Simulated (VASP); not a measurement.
Data:

```
Zr2Si
1.0
   -3.26371     3.26371     2.62040
    3.26371    -3.26371     2.62040
    3.26371     3.26371    -2.62040
Zr Si
4 2
Cartesian
  4.29498   1.03127   0.00000
 -1.03127   2.23244   2.62040
  2.23244   1.03127   2.62040
  1.03127   2.23244   0.00000
  0.00000   0.00000   3.93060
  0.00000   0.00000   1.31020
```

These are LDA (Ceperley-Alder, Perdew-Zunger), VASP's LDA PAW potentials (set 64) (plane waves; VASP) values and carry that method's errors. Numerical set-up: 300 eV cut-off, 6×6×6 Γ-centred mesh, Gaussian smearing of 0.14 eV, potentials Zr_sv Si.

At this cut-off the stress carries a Pulay error, which pulls relaxed volumes low.

Task: Give the force on each atom (eV/Å).

Result: 
```tsv
atom	Fx	Fy	Fz
Zr1	-0.060	-0.060	0.000
Zr2	0.060	0.060	0.000
Zr3	0.060	-0.060	0.000
Zr4	-0.060	0.060	0.000
Si5	0.000	0.000	0.000
Si6	0.000	0.000	0.000
```

Task: Give the stress tensor in GPa (positive for a compressed cell).

Result: 
```
-1.53   0.00   0.00
 0.00  -1.53   0.00
 0.00   0.00  -1.35
```
The pressure is its mean diagonal, -1.47 GPa.

The structure comes from a computed database's Zr2Si entry (I4/mcm); how it stands against other phases isn't given here. The cell was not relaxed at this level.
